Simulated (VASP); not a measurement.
A convergence study with VASP on Hf (hcp): one setting is varied, all else stays as given below, so the limit is that of these other settings.

```
CELL_PARAMETERS angstrom
      1.59500    -2.76262     0.00000
      1.59500     2.76262     0.00000
      0.00000     0.00000     5.05000
ATOMIC_POSITIONS crystal
  Hf 0.33333 0.66667 0.25000
  Hf 0.66667 0.33333 0.75000
```

The numbers are results of LDA (Ceperley-Alder, Perdew-Zunger), VASP's LDA PAW potentials (set 64) (plane waves; VASP 6.6.1), not measurements. The tightest run used: 550 eV cut-off, 23×23×12 Γ-centred mesh, tetrahedra with Blöchl corrections, potentials Hf_pv.

### Question
The settings run are 3×3×2 mesh; 4×4×2 mesh; 5×5×3 mesh; 6×6×3 mesh; 7×7×4 mesh; 8×8×4 mesh; 9×9×5 mesh; 10×10×5 mesh; 11×11×6 mesh; 12×12×6 mesh; 13×13×7 mesh; 14×14×7 mesh; 15×15×8 mesh; 16×16×9 mesh; 17×17×9 mesh; 18×18×10 mesh; 19×19×10 mesh; 20×20×11 mesh; 21×21×11 mesh; 22×22×12 mesh; 23×23×12 mesh. From which on does the stress (every component) stay within 0.2 GPa of the tightest run?

### Answer
From 10×10×5 mesh on: it is off by 0.18 there and by no more than 0.2 in any finer run, while 9×9×5 mesh is off by 0.29.
```json
[
 {"setting": "3×3×2 mesh", "E (eV/atom)": "-10.6376", "pressure (GPa)": "-7.73", "irreducible k-points": "6", "difference judged (GPa)": "4.61"},
 {"setting": "4×4×2 mesh", "E (eV/atom)": "-10.6387", "pressure (GPa)": "-7.43", "irreducible k-points": "8", "difference judged (GPa)": "1.42"},
 {"setting": "5×5×3 mesh", "E (eV/atom)": "-10.6728", "pressure (GPa)": "-7.46", "irreducible k-points": "10", "difference judged (GPa)": "1.44"},
 {"setting": "6×6×3 mesh", "E (eV/atom)": "-10.6396", "pressure (GPa)": "-6.86", "irreducible k-points": "14", "difference judged (GPa)": "0.59"},
 {"setting": "7×7×4 mesh", "E (eV/atom)": "-10.6594", "pressure (GPa)": "-7.20", "irreducible k-points": "24", "difference judged (GPa)": "0.36"},
 {"setting": "8×8×4 mesh", "E (eV/atom)": "-10.6654", "pressure (GPa)": "-7.26", "irreducible k-points": "30", "difference judged (GPa)": "0.36"},
 {"setting": "9×9×5 mesh", "E (eV/atom)": "-10.6616", "pressure (GPa)": "-7.17", "irreducible k-points": "36", "difference judged (GPa)": "0.29"},
 {"setting": "10×10×5 mesh", "E (eV/atom)": "-10.6615", "pressure (GPa)": "-7.23", "irreducible k-points": "42", "difference judged (GPa)": "0.18"},
 {"setting": "11×11×6 mesh", "E (eV/atom)": "-10.6625", "pressure (GPa)": "-7.12", "irreducible k-points": "64", "difference judged (GPa)": "0.01"},
 {"setting": "12×12×6 mesh", "E (eV/atom)": "-10.6614", "pressure (GPa)": "-7.10", "irreducible k-points": "76", "difference judged (GPa)": "0.04"},
 {"setting": "13×13×7 mesh", "E (eV/atom)": "-10.6619", "pressure (GPa)": "-7.11", "irreducible k-points": "84", "difference judged (GPa)": "0.10"},
 {"setting": "14×14×7 mesh", "E (eV/atom)": "-10.6617", "pressure (GPa)": "-7.11", "irreducible k-points": "96", "difference judged (GPa)": "0.11"},
 {"setting": "15×15×8 mesh", "E (eV/atom)": "-10.6625", "pressure (GPa)": "-7.12", "irreducible k-points": "135", "difference judged (GPa)": "0.04"},
 {"setting": "16×16×9 mesh", "E (eV/atom)": "-10.6627", "pressure (GPa)": "-7.13", "irreducible k-points": "150", "difference judged (GPa)": "0.03"},
 {"setting": "17×17×9 mesh", "E (eV/atom)": "-10.6627", "pressure (GPa)": "-7.12", "irreducible k-points": "165", "difference judged (GPa)": "0.02"},
 {"setting": "18×18×10 mesh", "E (eV/atom)": "-10.6625", "pressure (GPa)": "-7.12", "irreducible k-points": "222", "difference judged (GPa)": "0.01"},
 {"setting": "19×19×10 mesh", "E (eV/atom)": "-10.6626", "pressure (GPa)": "-7.13", "irreducible k-points": "240", "difference judged (GPa)": "0.02"},
 {"setting": "20×20×11 mesh", "E (eV/atom)": "-10.6624", "pressure (GPa)": "-7.11", "irreducible k-points": "264", "difference judged (GPa)": "0.02"},
 {"setting": "21×21×11 mesh", "E (eV/atom)": "-10.6625", "pressure (GPa)": "-7.12", "irreducible k-points": "288", "difference judged (GPa)": "0.01"},
 {"setting": "22×22×12 mesh", "E (eV/atom)": "-10.6626", "pressure (GPa)": "-7.12", "irreducible k-points": "364", "difference judged (GPa)": "0.01"},
 {"setting": "23×23×12 mesh", "E (eV/atom)": "-10.6626", "pressure (GPa)": "-7.12", "irreducible k-points": "392", "difference judged (GPa)": "0.00"}
]
```

The compound is Hf in the hcp structure. The cell was not relaxed at this level.
